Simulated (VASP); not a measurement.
# BaRuS3 (Pm-3m) in VASP: further runs

BaRuS3 is run at these levels: PBE; tasks: single point, relaxation of cell and atoms.

All numbers are computed with VASP 6.6.1; they aren't measurements. Logs are shortened: lines on timing, memory, paths and dates and some standing lists are left out, and cuts for length are marked.

## 1. The cell of the first run

It takes space group Pm-3m (No. 221, cubic). The conventional cell has a = 4.768 Å, b = 4.768 Å, c = 4.768 Å, α = 90.00°, β = 90.00°, γ = 90.00°. Ba (site symmetry m-3m) has 12 S at 3.37 Å and 8 Ru at 4.13 Å within 4.4 Å. Ru (site symmetry m-3m) has 6 S at 2.38 Å within 3.1 Å. Within 3.1 Å of S (site symmetry 4/mmm) lie 2 Ru at 2.38 Å.

## 2. Single point, PBE

File INCAR:

```
SYSTEM = BaRuS3
ALGO     = Normal         ! electronic algorithm
EDIFF    = 1E-6           ! SCF threshold, eV
ENCUT    = 520            ! plane-wave cutoff, eV
GGA      = PE             ! functional
ISIF     = 2              ! what is computed and relaxed
ISMEAR   = -1             ! smearing method
LASPH    = .True.         ! aspherical terms in the spheres
LCHARG   = .False.        ! write CHGCAR
LREAL    = .False.        ! projectors in reciprocal space
LWAVE    = .False.        ! write WAVECAR
NBANDS   = 29             ! bands
NELM     = 80             ! most SCF steps
PREC     = Accurate       ! precision mode
SIGMA    = 0.02           ! smearing width, eV
```

File KPOINTS:

```
k-points
0
Gamma
  4 4 4
  0 0 0
```

File POSCAR:

```
BaRuS3
1.0
    4.7681964221      0.0000000000      0.0000000000
    0.0000000000      4.7681964221      0.0000000000
    0.0000000000      0.0000000000      4.7681964221
Ba Ru S
1 1 3
Direct
    0.0000000000      0.0000000000      0.0000000000
    0.5000000000      0.5000000000      0.5000000000
    0.5000000000      0.5000000000      0.0000000000
    0.5000000000      0.0000000000      0.5000000000
    0.0000000000      0.5000000000      0.5000000000
```

Potentials or basis: VASP PAW PBE potentials, release 64 (Ba_sv, Ru_pv, S).

On the command line:

```sh
$ cat potpaw_PBE.64/Ba_sv/POTCAR potpaw_PBE.64/Ru_pv/POTCAR potpaw_PBE.64/S/POTCAR > POTCAR
$ mpirun -np 1 vasp_std > vasp.out
```

OUTCAR:

```text
SYSTEM = BaRuS3
   EDIFF = 1E-6
   ENCUT = 520
   GGA = PE
   ISIF = 2
   ISMEAR = -1
   LASPH = .True.
   LREAL = .False.
   NELM = 80
   PREC = Accurate

 ion  position               nearest neighbor table
   1  0.000  0.000  0.000-   3 3.37   4 3.37   5 3.37   4 3.37   5 3.37   3 3.37   5 3.37   5 3.37
                             3 3.37   4 3.37   4 3.37   3 3.37
   2  0.500  0.500  0.500-   3 2.38   4 2.38   5 2.38   3 2.38   4 2.38   5 2.38
   3  0.500  0.500  0.000-   2 2.38   2 2.38   1 3.37   1 3.37   1 3.37   1 3.37
   4  0.500  0.000  0.500-   2 2.38   2 2.38   1 3.37   1 3.37   1 3.37   1 3.37
   5  0.000  0.500  0.500-   2 2.38   2 2.38   1 3.37   1 3.37   1 3.37   1 3.37

  LATTYP: Found a simple cubic cell.
 ALAT       =     4.7681964221

  Lattice vectors:

 A1 = (   4.7681964221,   0.0000000000,   0.0000000000)
 A2 = (   0.0000000000,   4.7681964221,   0.0000000000)
 A3 = (   0.0000000000,   0.0000000000,   4.7681964221)

Analysis of symmetry for initial positions (statically):
=====================================================================
 Subroutine PRICEL returns:
 Original cell was already a primitive cell.

 Routine SETGRP: Setting up the symmetry group for a
 simple cubic supercell.

 Subroutine GETGRP returns: Found 48 space group operations
 (whereof 48 operations were pure point group operations)
 out of a pool of 48 trial point group operations.

The static configuration has the point symmetry O_h .

Analysis of symmetry for dynamics (positions and initial velocities):
=====================================================================
 Subroutine PRICEL returns:
 Original cell was already a primitive cell.

 Routine SETGRP: Setting up the symmetry group for a
 simple cubic supercell.

 Subroutine GETGRP returns: Found 48 space group operations
 (whereof 48 operations were pure point group operations)
 out of a pool of 48 trial point group operations.

The dynamic configuration has the point symmetry O_h .

 Subroutine INISYM returns: Found 48 space group operations
 (whereof 48 operations are pure point group operations),
 and found     1 'primitive' translations

----------------------------------------------------------------------------------------

                                     Primitive cell

  volume of cell :     108.4083

  direct lattice vectors                    reciprocal lattice vectors
     4.768196422  0.000000000  0.000000000     0.209722904  0.000000000  0.000000000
     0.000000000  4.768196422  0.000000000     0.000000000  0.209722904  0.000000000
     0.000000000  0.000000000  4.768196422     0.000000000  0.000000000  0.209722904

  length of vectors
     4.768196422  4.768196422  4.768196422     0.209722904  0.209722904  0.209722904

  position of ions in fractional coordinates (direct lattice)
     0.000000000  0.000000000  0.000000000
     0.500000000  0.500000000  0.500000000
     0.500000000  0.500000000  0.000000000
     0.500000000  0.000000000  0.500000000
     0.000000000  0.500000000  0.500000000

  ion indices of the primitive-cell ions
   primitive index   ion index
                 1           1
                 2           2
                 3           3
                 4           4
                 5           5

----------------------------------------------------------------------------------------

 KPOINTS: k-points

Automatic generation of k-mesh.
 Grid dimensions read from file:
 generate k-points for:    4    4    4

 Generating k-lattice:

  Cartesian coordinates                     Fractional coordinates (reciprocal lattice)
     0.052430726  0.000000000  0.000000000     0.250000000  0.000000000  0.000000000
     0.000000000  0.052430726  0.000000000     0.000000000  0.250000000  0.000000000
     0.000000000  0.000000000  0.052430726     0.000000000  0.000000000  0.250000000

  Length of vectors
     0.052430726  0.052430726  0.052430726

  Shift w.r.t. Gamma in fractional coordinates (k-lattice)
     0.000000000  0.000000000  0.000000000

 Subroutine IBZKPT returns following result:
 ===========================================

 Found     10 irreducible k-points:

 Following reciprocal coordinates:
            Coordinates               Weight
  0.000000  0.000000  0.000000      1.000000
  0.250000  0.000000  0.000000      6.000000
  0.500000  0.000000  0.000000      3.000000
  0.250000  0.250000  0.000000     12.000000
  0.500000  0.250000  0.000000     12.000000
  0.500000  0.500000  0.000000      3.000000
  0.250000  0.250000  0.250000      8.000000
  0.500000  0.250000  0.250000     12.000000
  0.500000  0.500000  0.250000      6.000000
  0.500000  0.500000  0.500000      1.000000
   k-points           NKPTS =     10   k-points in BZ     NKDIM =     10   number of bands    NBANDS=     29
   number of dos      NEDOS =    301   number of ions     NIONS =      5
   total plane-waves  NPLWV =  46656
   dimension x,y,z NGX =    36 NGY =   36 NGZ =   36
   dimension x,y,z NGXF=    72 NGYF=   72 NGZF=   72
   ions per type =               1   1   3
   NGX,Y,Z   is equivalent  to a cutoff of  12.55, 12.55, 12.55 a.u.
   NGXF,Y,Z  is equivalent  to a cutoff of  25.10, 25.10, 25.10 a.u.
 SYSTEM =  BaRuS3
   PREC   = accura    normal or accurate (medium, high low for compatibility)
   ISTART =      0    job   : 0-new  1-cont  2-samecut
   ICHARG =      2    charge: 1-file 2-atom 10-const
   ISPIN  =      1    spin polarized calculation?
   LNONCOLLINEAR =      F non collinear calculations
   LSORBIT =      F    spin-orbit coupling
   LASPH  =      T    aspherical Exc in radial PAW
   ENCUT  =  520.0 eV  38.22 Ry    6.18 a.u.   8.87  8.87  8.87*2*pi/ulx,y,z
   NELM   =     80;   NELMIN=  2; NELMDL= -5     # of ELM steps
   EDIFF  = 0.1E-05   stopping-criterion for ELM
   LREAL  =      F    real-space projection
   EDIFFG = 0.1E-04   stopping-criterion for IOM
   NSW    =      0    number of steps for IOM
   IBRION =     -1    ionic relax: 0-MD 1-quasi-New 2-CG
   NFREE  =      0    steps in history (QN), initial steepest desc. (CG)
   ISIF   =      2    stress and relaxation
   ISYM   =      2    0-nonsym 1-usesym 2-fastsym
   POTIM  = 0.5000    time-step for ionic-motion
   TEBEG  =    0.0;   TEEND  =   0.0 temperature during run
   PSTRESS=    0.0 pullay stress
   NELECT =      42.0000    total number of electrons
   NUPDOWN=      -1.0000    fix difference up-down
   EMIN   =  10.00;   EMAX   =-10.00  energy-range for DOS
   EFERMI =   0.00;   METHOD = LEGACY
   ISMEAR =    -1;   SIGMA  =   0.02  broadening in eV -4-tet -1-fermi 0-gaus
   EFERMI_NEDOS =   21; number of points for ismear=-14 and -15
   IALGO  =     38    algorithm
   IMIX   =      4    mixing-type and parameters
     AMIX     =   0.40;   BMIX     =  1.00
     AMIX_MAG =   1.60;   BMIX_MAG =  1.00
  volume/ion in A,a.u.               =      21.68       146.32
  Fermi-wavevector in a.u.,A,eV,Ry     =   1.193449  2.255291 19.379050  1.424320
  Thomas-Fermi vector in A             =   2.329463
   LORBIT       =      0    0 simple, 1 ext, 2 COOP (PROOUT), +10 PAW based schemes
   GGA     = PE    functional components
   LHFCALC =     F    Hartree Fock is set to
   AEXX    =    0.0000 exact exchange contribution
   IVDW    =     0    specifies the selected vdW correction
   LEPSILON=     F    determine dielectric tensor
   LRPA    =     F    only Hartree local field effects (RPA)
 non-spin polarized calculation
  energy-cutoff  :      520.00
  volume of cell :      108.41
 maximum number of plane-waves:      2968
 NGX is ok and might be reduce to    36
   NGX = 17   NGY = 17   NGZ = 17

 number of electron      42.0000004 magnetization

 Free energy of the ion-electron system (eV)
  ---------------------------------------------------
  ext. energy  EPLUGINS =         0.00000000
  ---------------------------------------------------
  free energy    TOTEN  =       -27.06370620 eV

  energy without entropy =      -27.04872438  energy(sigma->0) =      -27.05621529

 E-fermi :   5.0259     XC(G=0): -10.1813

 val. band max:        4.9930299473   @ k =   0.5000   0.5000   0.2500
 cond. band min:       5.0333400779   @ k =   0.5000   0.2500   0.2500
 fundamental gap:      0.0403101306
 Fermi energy:         5.0259240920

 k-point     1 :       0.0000    0.0000    0.0000
  band No.  band energies     occupation
      1     -38.1278      2.00000
      2     -38.1278      2.00000
      3     -38.1278      2.00000
      4     -21.9105      2.00000
      5      -8.4212      2.00000
      6      -7.1297      2.00000
[... 21 lines left out ...]
     28       9.3122      0.00000
     29       9.3122      0.00000

 k-point     2 :       0.2500    0.0000    0.0000
  band No.  band energies     occupation
      1     -38.1288      2.00000
      2     -38.1278      2.00000
      3     -38.1278      2.00000
      4     -21.9060      2.00000
      5      -8.5080      2.00000
      6      -7.2667      2.00000
[... 21 lines left out ...]
     28       9.8056      0.00000
     29      10.2634      0.00000

 k-point     3 :       0.5000    0.0000    0.0000
  band No.  band energies     occupation
      1     -38.1298      2.00000
      2     -38.1278      2.00000
      3     -38.1278      2.00000
      4     -21.9015      2.00000
      5      -8.6333      2.00000
      6      -7.0930      2.00000
[... 21 lines left out ...]
     28      11.2866      0.00000
     29      11.7440      0.00000

 k-point     4 :       0.2500    0.2500    0.0000
  band No.  band energies     occupation
      1     -38.1288      2.00000
      2     -38.1288      2.00000
      3     -38.1278      2.00000
      4     -21.9018      2.00000
      5      -8.4030      2.00000
      6      -7.6521      2.00000
[... 21 lines left out ...]
     28      10.1390      0.00000
     29      10.3624      0.00000

 k-point     5 :       0.5000    0.2500    0.0000
  band No.  band energies     occupation
      1     -38.1298      2.00000
      2     -38.1288      2.00000
      3     -38.1278      2.00000
      4     -21.8975      2.00000
      5      -8.3785      2.00000
      6      -7.6586      2.00000
[... 21 lines left out ...]
     28      10.5963      0.00000
     29      11.7807      0.00000

 k-point     6 :       0.5000    0.5000    0.0000
  band No.  band energies     occupation
      1     -38.1298      2.00000
      2     -38.1298      2.00000
      3     -38.1278      2.00000
      4     -21.8936      2.00000
      5      -7.8958      2.00000
      6      -7.8958      2.00000
[... 21 lines left out ...]
     28      11.8380      0.00000
     29      11.8380      0.00000

 k-point     7 :       0.2500    0.2500    0.2500
  band No.  band energies     occupation
      1     -38.1288      2.00000
      2     -38.1288      2.00000
      3     -38.1288      2.00000
      4     -21.8978      2.00000
      5      -8.2582      2.00000
      6      -7.4966      2.00000
[... 21 lines left out ...]
     28      11.2586      0.00000
     29      11.2586      0.00000

 k-point     8 :       0.5000    0.2500    0.2500
  band No.  band energies     occupation
      1     -38.1298      2.00000
      2     -38.1288      2.00000
      3     -38.1288      2.00000
      4     -21.8937      2.00000
      5      -8.1367      2.00000
      6      -7.6458      2.00000
[... 21 lines left out ...]
     28      10.6883      0.00000
     29      10.9018      0.00000

 k-point     9 :       0.5000    0.5000    0.2500
  band No.  band energies     occupation
      1     -38.1297      2.00000
      2     -38.1297      2.00000
      3     -38.1288      2.00000
      4     -21.8900      2.00000
      5      -7.6979      2.00000
      6      -7.6979      2.00000
[... 21 lines left out ...]
     28      10.3584      0.00000
     29      10.9258      0.00000

 k-point    10 :       0.5000    0.5000    0.5000
  band No.  band energies     occupation
      1     -38.1297      2.00000
      2     -38.1297      2.00000
      3     -38.1297      2.00000
      4     -21.8863      2.00000
      5      -7.2902      2.00000
      6      -7.2902      2.00000
[... 21 lines left out ...]
     28      10.1998      0.00000
     29      10.7268      0.00000

------------------------ aborting loop because EDIFF is reached ----------------------------------------

  FORCE on cell =-STRESS in cart. coord.  units (eV):
  Direction    XX          YY          ZZ          XY          YZ          ZX
  --------------------------------------------------------------------------------------
  -------------------------------------------------------------------------------------
  Total        0.2952808      0.2952808      0.2952808     -0.0000000     -0.0000000     -0.0000000
  in kB        4.3639861      4.3639861      4.3639861     -0.0000000     -0.0000000     -0.0000000
  external PRESSURE =       4.3639861 kB  Pullay stress =       0.0000000 kB

 VOLUME and BASIS-vectors are now :
 -----------------------------------------------------------------------------
  energy-cutoff  :      520.00
  volume of cell :      108.41
      direct lattice vectors                 reciprocal lattice vectors
     4.768196422  0.000000000  0.000000000     0.209722904  0.000000000  0.000000000
     0.000000000  4.768196422  0.000000000     0.000000000  0.209722904  0.000000000
     0.000000000  0.000000000  4.768196422     0.000000000  0.000000000  0.209722904

 POSITION                                       TOTAL-FORCE (eV/Angst)
 -----------------------------------------------------------------------------------
      0.00000      0.00000      0.00000         0.000000      0.000000      0.000000
      2.38410      2.38410      2.38410         0.000000      0.000000      0.000000
      2.38410      2.38410      0.00000         0.000000      0.000000      0.000000
      2.38410      0.00000      2.38410         0.000000      0.000000      0.000000
      0.00000      2.38410      2.38410         0.000000      0.000000      0.000000
 -----------------------------------------------------------------------------------
    total drift:                                0.000000      0.000000      0.000000

  FREE ENERGIE OF THE ION-ELECTRON SYSTEM (eV)
  ---------------------------------------------------
  free  energy   TOTEN  =       -27.0637062026 eV

  energy  without entropy=      -27.0487243837  energy(sigma->0) =      -27.05621529
```

Run time: 18 s. Hardware: 1 thread of AMD EPYC 9R45 (Zen 5), shared host; peak memory 0.18 GiB.

Results:

```
Free energy            : -27.0637 eV
Pressure               : 0.4 GPa
Band gap on the k mesh : zero (bands 21 and 22 overlap by 0.70 eV)
```

Levels at points of the mesh, in eV from the Fermi level:
```
           k point  band 17  band 18  band 19  band 20  band 21  band 22  band 23  band 24
(0.00, 0.00, 0.00)    -1.41    -1.41    -1.41    -0.87    -0.87    -0.37    -0.37    -0.37
(0.50, 0.00, 0.00)    -2.33    -2.24    -0.98    -0.98    -0.80     0.35     0.35     1.49
(0.50, 0.50, 0.00)    -1.84    -1.84    -0.11    -0.10     0.08     0.08     0.17     5.06
(0.50, 0.50, 0.50)     0.04     0.04     0.04     0.30     0.30     0.30     4.25     4.25
```

Caveat: spin-orbit coupling is left out, which moves the levels of the heavy elements.

## 3. Relaxation of cell and atoms, PBE

This run uses another cell than the first one, of 26.97 Å³/atom.

File INCAR:

```
SYSTEM = BaRuS3
ALGO = Normal
EDIFF = 1E-7
EDIFFG = -0.01
ENCUT = 600
GGA = PE
IBRION = 2
ISIF = 3
ISMEAR = -1
LASPH = .True.
LCHARG = .False.
LREAL = .False.
LWAVE = .False.
NELM = 80
NSW = 100
PREC = Accurate
SIGMA = 0.02
```

KPOINTS is that of step 2.

POSCAR, as its differences from that of step 2:

```diff
@@ -2,5 +2,5 @@
 1.0
-    4.7681964221      0.0000000000      0.0000000000
-    0.0000000000      4.7681964221      0.0000000000
-    0.0000000000      0.0000000000      4.7681964221
+    5.1282000000      0.0000000000      0.0000000000
+    0.0000000000      5.1282000000      0.0000000000
+    0.0000000000      0.0000000000      5.1282000000
 Ba Ru S
```

Potentials or basis: VASP PAW PBE potentials, release 64 (Ba_sv, Ru_pv, S).

On the command line:

```sh
$ cat potpaw_PBE.64/Ba_sv/POTCAR potpaw_PBE.64/Ru_pv/POTCAR potpaw_PBE.64/S/POTCAR > POTCAR
$ mpirun -np 1 vasp_std > vasp.out
```

Wall time 80 s (1 thread of AMD EPYC 9R45 (Zen 5), shared host); peak memory 0.26 GiB.

Results (log left out):

* Free energy: -27.0684 eV
* Relaxed volume: 21.79 Å³/atom
* Relaxed cell: a = 4.776 Å, b = 4.776 Å, c = 4.776 Å, α = 90.00°, β = 90.00°, γ = 90.00°
* Space group after relaxing (to 0.1 Å): Pm-3m (No. 221)
* Energy gained by relaxing: 204.6 meV/atom
* Ionic steps: 3
* Pressure after relaxing: 0.0 GPa
* Band gap on the k mesh: zero (bands 21 and 22 overlap by 0.69 eV)

Step by step:
```csv
step,energy change (eV),largest force (eV/Å),pressure (GPa),volume (Å³)
1,0.0000,0.0000,-10.39,134.86
2,-0.9488,0.0000,4.58,103.52
3,-1.0231,0.0000,0.02,108.95
```

Final structure:
```
CELL_PARAMETERS angstrom
4.77611 0.00000 0.00000
0.00000 4.77611 0.00000
0.00000 0.00000 4.77611
ATOMIC_POSITIONS crystal
Ba 0.00000 0.00000 0.00000
Ru 0.50000 0.50000 0.50000
S 0.50000 0.50000 0.00000
S 0.50000 0.00000 0.50000
S 0.00000 0.50000 0.50000
```

Levels at points of the mesh, in eV from the Fermi level:
```csv
k point,band 16,band 17,band 18,band 19,band 20,band 21,band 22,band 23,band 24,band 25
"(0.00, 0.00, 0.00)",-2.27,-1.40,-1.40,-1.40,-0.87,-0.87,-0.37,-0.37,-0.37,2.84
"(0.50, 0.00, 0.00)",-2.60,-2.32,-2.22,-0.97,-0.97,-0.80,0.35,0.35,1.48,4.20
"(0.50, 0.50, 0.00)",-2.82,-1.84,-1.84,-0.10,-0.10,0.08,0.08,0.17,5.05,5.09
"(0.50, 0.50, 0.50)",-4.41,0.04,0.04,0.04,0.30,0.30,0.30,4.24,4.24,4.24
```

Caveat: the volume moved by over 15 % at a fixed basis, so the end points are rough; spin-orbit coupling is left out, which moves the levels of the heavy elements.

The gap in the log of VASP goes by the Fermi energy; the results here count the filled bands.